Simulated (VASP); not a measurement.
A 71-atom supercell of AlN (wurtzite) holds Al vacancy in charge state +0. It is relaxed twice, with the total moment held at 1 and at 3 μB. These are PBE GGA, VASP's PBE PAW potentials (set 64) (plane waves; VASP) values and carry that method's errors. Settings: PREC = Normal, LREAL = Auto, ISYM = 0, EDIFF = 1E-5, 400 eV cut-off, 1×1×1 Γ-centred mesh, Gaussian smearing of 0.050 eV, potentials Al N.

The supercell is sampled at Γ alone, which is coarse: total energies, pressure and levels can be off, energies of defects by several tenths of an eV.

Q: Which spin state lies lower, and by how much?

A: The state with 3 μB lies lower, by 0.12 eV.

The cell is a supercell with a defect, built from AlN (wurtzite).
